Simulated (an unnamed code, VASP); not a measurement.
# TiCl3 in two plane-wave programs, part 2 of 2

Wanted: the spread between two codes on one cell, functional and k mesh. Of the first pair: The structure shown is the start of the unnamed-code relaxation below; VASP solves that cell, so the two are compared at the walk's first step.

VASP 6.6.1 and the unnamed code.

So far: Set-up; the unnamed code: relaxation, PBE; VASP: single point, PBE, start cell, pair 1.

**3. VASP: single point, PBE, start cell, pair 1 (continued)**

Level of this step: PBE, no spin polarisation; plane waves and PAW (Ti_sv, Cl) (VASP).

Numbers of over 12 decimals in the logs are rounded to 6 here.

Parts of OUTCAR (step 3):

```text
ion  position               nearest neighbor table
   1  0.333  0.667  0.320-   8 2.40   4 2.40   7 2.40   5 2.40   6 2.40   3 2.40
   2  0.667  0.333  0.320-   5 2.40   7 2.40   4 2.40   8 2.40   6 2.40   3 2.40
   3  0.360  0.000  0.367-   1 2.40   2 2.40
   4  1.000  0.360  0.367-   1 2.40   2 2.40
   5  0.640  0.640  0.367-   2 2.40   1 2.40
   6  0.640  0.000  0.273-   1 2.40   2 2.40
   7  0.000  0.640  0.273-   2 2.40   1 2.40
   8  0.360  0.360  0.273-   1 2.40   2 2.40

  LATTYP: Found a hexagonal cell.
 ALAT       =     6.1375000000
 C/A-ratio  =     4.7738004073

 Subroutine GETGRP returns: Found 12 space group operations
 (whereof  6 operations were pure point group operations)

The static configuration has the point symmetry C_3v.
 The point group associated with its full space group is D_3d.

 Found      7 irreducible k-points:

   k-points           NKPTS =      7   k-points in BZ     NKDIM =      7   number of bands    NBANDS=     41

   dimension x,y,z NGX =    40 NGY =   40 NGZ =  192
   dimension x,y,z NGXF=    80 NGYF=   80 NGZF=  384

   ENCUT  =  400.0 eV  29.40 Ry    5.42 a.u.  10.01 10.01 47.78*2*pi/ulx,y,z

   NELECT =      66.0000    total number of electrons

 k-points in reciprocal lattice and weights: Automatic mesh
   0.00000000  0.00000000  0.00000000       0.028
   0.16666667 -0.00000000  0.00000000       0.167
   0.33333333 -0.00000000  0.00000000       0.167
   0.50000000  0.00000000  0.00000000       0.083
   0.16666667  0.16666667  0.00000000       0.167
   0.33333333  0.16666667  0.00000000       0.333
   0.33333333  0.33333333  0.00000000       0.056

 dipolmoment           0.000000      0.000000      0.000004 electrons x Angstroem

 average (electrostatic) potential at core
       1 -85.6805       2 -85.6805       3 -99.8632       4 -99.8632       5 -99.8632
       6 -99.8632       7 -99.8632       8 -99.8632

 E-fermi :  -3.1295

 k-point     1 :       0.0000    0.0000    0.0000
  band No.  band energies     occupation
    ...
     28      -6.8605      2.00000
     29      -6.5989      2.00000
     30      -6.5989      2.00000
     31      -6.3198      2.00000
     32      -6.3198      2.00000
     33      -2.9599      0.00042
     34      -2.9599      0.00042
     35      -2.8942      0.00002
     36      -2.8518      0.00000
     37      -2.6988      0.00000
    ...

 k-point     2 :       0.1667   -0.0000    0.0000
  band No.  band energies     occupation
    ...
     28      -6.8905      2.00000
     29      -6.6664      2.00000
     30      -6.5979      2.00000
     31      -6.5549      2.00000
     32      -6.3832      2.00000
     33      -3.0524      0.04152
     34      -2.9381      0.00014
     35      -2.9306      0.00010
     36      -2.7509      0.00000
     37      -2.7222      0.00000
    ...

 k-point     3 :       0.3333   -0.0000    0.0000
  band No.  band energies     occupation
    ...
     29      -6.9116      2.00000
     30      -6.7081      2.00000
     31      -6.5089      2.00000
     32      -6.4038      2.00000
     33      -3.1540      1.54653
     34      -3.0935      0.28405
     35      -2.8979      0.00002
     36      -2.7619      0.00000
     37      -2.6002      0.00000
     38      -2.5579      0.00000
    ...

  Total        0.8120498      0.8120498      2.6331726      0.0000000      0.0000000     -0.0000000
  in kB        1.3612059      1.3612059      4.4138797      0.0000000      0.0000000     -0.0000000
  external PRESSURE =       2.3787639 kB  Pullay stress =       0.0000000 kB

  energy-cutoff  :      400.00
  volume of cell :      955.81
      direct lattice vectors                 reciprocal lattice vectors
     6.137500000  0.000000000  0.000000000     0.162932790  0.094069289  0.000000000
    -3.068750000  5.315231000  0.000000000     0.000000000  0.188138578  0.000000000
     0.000000000  0.000000000 29.299200000     0.000000000  0.000000000  0.034130625

 POSITION                                       TOTAL-FORCE (eV/Angst)
 -----------------------------------------------------------------------------------
      0.00000      3.54349      9.37480        -0.000000     -0.000000     -0.000000
      3.06875      1.77174      9.37480        -0.000000      0.000000     -0.000000
      2.20950      0.00000     10.74960        -0.225344      0.000000      0.348547
      5.03275      1.91348     10.74960         0.112672     -0.195153      0.348547
      1.96400      3.40175     10.74960         0.112672      0.195153      0.348547
      3.92800      0.00000      8.00000         0.225344      0.000000     -0.348547
     -1.96400      3.40175      8.00000        -0.112672      0.195153     -0.348547
      1.10475      1.91348      8.00000        -0.112672     -0.195153     -0.348547
 -----------------------------------------------------------------------------------
    total drift:                                0.000000      0.000000      0.000185

  FREE ENERGIE OF THE ION-ELECTRON SYSTEM (eV)
  ---------------------------------------------------
  free  energy   TOTEN  =       -39.0744199189 eV

  energy  without entropy=      -39.0485632783  energy(sigma->0) =      -39.06149160

 vacuum level on the upper side and lower side of the slab         1.709         1.709

 total charge
# of ion       s       p       d       tot
------------------------------------------
    1        2.161   6.147   1.808  10.116
    2        2.161   6.147   1.808  10.116
    3        1.603   3.535   0.000   5.138
    4        1.603   3.535   0.000   5.138
    5        1.603   3.535   0.000   5.138
    6        1.603   3.535   0.000   5.138
    7        1.603   3.535   0.000   5.138
    8        1.603   3.535   0.000   5.138
--------------------------------------------------
tot         13.941  33.503   3.616  51.060

[... 3 further parts left out ...]
```

This run has no spin polarisation, so a moment on Ti, if there is one, isn't seen.

**4. Comparison**

Known differences besides the potentials themselves: the unnamed code cuts the interaction across the vacuum, VASP repeats the sheet with a dipole correction (LDIPOL); the cutoff is 420 eV in the unnamed code and 400 eV in VASP. Total energies have different zeros and are not compared.

Forces (eV/Å; atoms numbered as in POSCAR):

```tsv
atom	unnamed code x, y, z	VASP x, y, z
Ti1	0.000, 0.000, 0.000	0.000, 0.000, 0.000
Ti2	0.000, 0.000, 0.000	0.000, 0.000, 0.000
Cl3	-0.216, 0.000, 0.335	-0.225, 0.000, 0.349
Cl4	0.108, -0.187, 0.335	0.113, -0.195, 0.349
Cl5	0.108, 0.187, 0.335	0.113, 0.195, 0.349
Cl6	0.216, 0.000, -0.335	0.225, 0.000, -0.349
Cl7	-0.108, 0.187, -0.335	-0.113, 0.195, -0.349
Cl8	-0.108, -0.187, -0.335	-0.113, -0.195, -0.349
```

The forces differ by 8.4 meV/Å r.m.s., which is 4.0 % of the r.m.s. force of 0.208 eV/Å (both taken over all components). Where the cell holds vacuum, a pressure given here is an average over it and none of the material.

**5. The unnamed code: relaxation, PBE**

This run makes the geometry at which the two programs are then compared.

The structure compared here is the end of the unnamed-code relaxation.

This is the run of step 2 again, met here at its other cell.

**6. VASP: single point, PBE, relaxed cell, pair 2**

The same cell, functional, mesh and smearing now go to VASP, with its own data sets.

INCAR reads:

```
SYSTEM = TiCl3
PREC = Accurate
ENCUT = 400
EDIFF = 1E-06
NELM = 120
ISMEAR = -1
SIGMA = 0.02
LREAL = .FALSE.
ALGO = Normal
GGA = PE
NBANDS = 41
LASPH = .TRUE.
LORBIT = 11
LWAVE = .FALSE.
LCHARG = .FALSE.
ISIF = 2
LDIPOL = .TRUE.
IDIPOL = 3
DIPOL = 0.5 0.5 0.32
LVHAR = .TRUE.
GGA_COMPAT = .FALSE.
NELMDL = -8
KPAR = 2
```

POSCAR reads:

```
TiCl3
1.0
    6.0309765809      0.0000000000      0.0000000000
   -3.0154882905      5.2229789287      0.0000000000
    0.0000000000      0.0000000000     29.2991999987
Ti Cl
2 6
Direct
    0.3333333333      0.6666666667      0.3199677807
    0.6666666667      0.3333333333      0.3199677807
    0.3491066203      0.0000000000      0.3682634666
    0.0000000000      0.3491066203      0.3682634666
    0.6508933797      0.6508933797      0.3682634666
    0.6508933797      0.0000000000      0.2716720948
    0.0000000000      0.6508933797      0.2716720948
    0.3491066203      0.3491066203      0.2716720948
```

KPOINTS reads:

```
Automatic mesh
0
Gamma
6 6 1
0 0 0
```

PAW data sets: Ti_sv and Cl (PBE family, release 64).

Run with:

```sh
$ mpirun -np 2 vasp_std
```

Log:

```text
[... set-up lines as in an earlier step ...]
 entering main loop
       N       E                     dE             d eps       ncg     rms          rms(c)
DAV:   1     0.610155667692E+03    0.61016E+03   -0.23550E+04   710   0.982E+02
DAV:   2     0.807113296992E+02   -0.52944E+03   -0.51831E+03   856   0.268E+02
DAV:   3    -0.369105535994E+02   -0.11762E+03   -0.11679E+03   808   0.122E+02
DAV:   4    -0.441551503765E+02   -0.72446E+01   -0.72229E+01   852   0.352E+01
[...]
DAV:  27    -0.391479904272E+02   -0.23454E-05   -0.10200E-07   457   0.160E-03    0.386E-04
DAV:  28    -0.391479918748E+02   -0.14475E-05   -0.57254E-08   473   0.124E-03    0.157E-04
DAV:  29    -0.391479921706E+02   -0.29586E-06   -0.17214E-08   449   0.488E-04
   1 F= -.39147992E+02 E0= -.39138324E+02  d E =-.193366E-01
```

From OUTCAR (step 6):

```text
  Total       -0.1626008     -0.1626008     -0.1081107      0.0000000      0.0000000      0.0000000
  in kB       -0.2822745     -0.2822745     -0.1876798      0.0000000      0.0000000      0.0000000
  external PRESSURE =      -0.2507429 kB  Pullay stress =       0.0000000 kB

 POSITION                                       TOTAL-FORCE (eV/Angst)
 -----------------------------------------------------------------------------------
     -0.00000      3.48199      9.37480         0.000000     -0.000000      0.000000
      3.01549      1.74099      9.37480        -0.000000     -0.000000      0.000000
      2.10545      0.00000     10.78982        -0.011634     -0.000000      0.015065
     -1.05273      1.82338     10.78982         0.005817     -0.010075      0.015065
      1.96276      3.39960     10.78982         0.005817      0.010075      0.015065
      3.92552      0.00000      7.95978         0.011634     -0.000000     -0.015065
     -1.96276      3.39960      7.95978        -0.005817      0.010075     -0.015065
      1.05273      1.82338      7.95978        -0.005817     -0.010075     -0.015065
 -----------------------------------------------------------------------------------
    total drift:                                0.000000      0.000000      0.000295

  FREE ENERGIE OF THE ION-ELECTRON SYSTEM (eV)
  ---------------------------------------------------
  free  energy   TOTEN  =       -39.1479921706 eV

  energy  without entropy=      -39.1286555326  energy(sigma->0) =      -39.13832385

[... 1 part as in an earlier step ...]

[... 2 further parts left out ...]
[key lines of the parts left out:]
E-fermi :  -3.2160
```

**7. Comparison**

The largest component of a force difference here is 14 meV/Å. Where the cell holds vacuum, a pressure given here is an average over it and none of the material.

**8. What came out**

| Property | Result |
| --- | --- |
| r.m.s. force difference (single point, PBE, start cell, pair 1) | 4.0 % of the r.m.s. force |
| r.m.s. force difference (single point, PBE, relaxed cell, pair 2) | 8.6 meV/Å |

**Reading.** The r.m.s. force difference is 4.0 % of the r.m.s. force (single point, PBE, start cell, pair 1), beyond the 3 % picked in this series as the mark of a large difference. Such differences can come from data sets, numerical settings and the points named under the comparisons, not from the functional's error against experiment.

[Lines on the potential files, build, host, timing and source positions are cut from VASP's logs without a mark.]

[Logs are printed without paths, hosts, clocks, repeated set-up lines and the standing remarks that a program may print on its own settings, such as how far it seeks lower states.]

[Hosts, paths, dates, database ids (printed as entryN), source tags and the programs' standing remarks are cut or masked in the printed files.]

[VASP runs that did not converge can be left out without a line of their own.]
